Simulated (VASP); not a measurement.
VASP ran on this input.

POSCAR:
```
SrSnO3
1.0
 -2.8423733008   2.8423733008   4.1122542673
  2.8423733008  -2.8423733008   4.1122542673
  2.8423733008   2.8423733008  -4.1122542673
Sr Sn O
2 2 6
direct
  0.7500000000   0.2500000000   0.5000000000
  0.2500000000   0.7500000000   0.5000000000
  0.0000000000   0.0000000000   0.0000000000
  0.5000000000   0.5000000000   0.0000000000
  0.3052742649   0.8052742649   0.1105485297
  0.6947257351   0.1947257351   0.8894514703
  0.8052742649   0.6947257351   0.5000000000
  0.1947257351   0.3052742649   0.5000000000
  0.2500000000   0.2500000000   0.0000000000
  0.7500000000   0.7500000000   0.0000000000
```

KPOINTS:
```
Automatic mesh
0
Gamma
5 5 5
0 0 0
```

INCAR:
```
SYSTEM = SrSnO3
PREC = Accurate
ENCUT = 520
EDIFF = 1E-6
NELM = 100
ALGO = Normal
LREAL = .FALSE.
LASPH = .TRUE.
ISMEAR = 0
SIGMA = 0.05
METAGGA = R2SCAN
LMIXTAU = .TRUE.
LMAXMIX = 4
LWAVE = .FALSE.
LCHARG = .FALSE.
IBRION = 2
ISIF = 3
NSW = 60
EDIFFG = -0.02
```

POTCAR, in this order: Sr_sv Sn_d O (PBE.64 set). Program: vasp_std.

### Question
Translate this r2SCAN calculation to the unnamed code.

### Answer
One equivalent input (not run):
Unnamed-code input:
```yaml
crystal:
  lattice:
    - [-2.8423733, 2.8423733, 4.1122543]
    - [2.8423733, -2.8423733, 4.1122543]
    - [2.8423733, 2.8423733, -4.1122543]
  atoms:
    - { symbol: Sr, position: [0.7500000, 0.2500000, 0.5000000] }
    - { symbol: Sr, position: [0.2500000, 0.7500000, 0.5000000] }
    - { symbol: Sn, position: [0.0000000, 0.0000000, 0.0000000] }
    - { symbol: Sn, position: [0.5000000, 0.5000000, 0.0000000] }
    - { symbol: O, position: [0.3052743, 0.8052743, 0.1105485] }
    - { symbol: O, position: [0.6947257, 0.1947257, 0.8894515] }
    - { symbol: O, position: [0.8052743, 0.6947257, 0.5000000] }
    - { symbol: O, position: [0.1947257, 0.3052743, 0.5000000] }
    - { symbol: O, position: [0.2500000, 0.2500000, 0.0000000] }
    - { symbol: O, position: [0.7500000, 0.7500000, 0.0000000] }
kpoints:
  mp_grid: { grid: [5, 5, 5] }
hamiltonian:
  xc: r2scan
  pseudopotentials: { kind: paw }
scf:
  occupations: { method: gaussian, width: 0.05 }
  max_iter: 100
relax:
  max_steps: 60
  f_tol: 0.02
  cell: {}
output: { forces: true, stress: true, eigenvalues: true }
```
Limits of the translation: each code has its own PAW files, so the cut-off isn't converted (ENCUT is set for VASP's; basis.ecutwfc is left out, and the unnamed code then takes the one that its files recommend); the unnamed code stops its SCF on the density residual and VASP on the energy change (EDIFF).

The structure comes from a computed database's SrSnO3 entry (I4/mcm); how it stands against other phases isn't given here. This run relaxes it. Symmetry was kept, so distortions that lower it aren't found. The start is the result of an earlier pass.
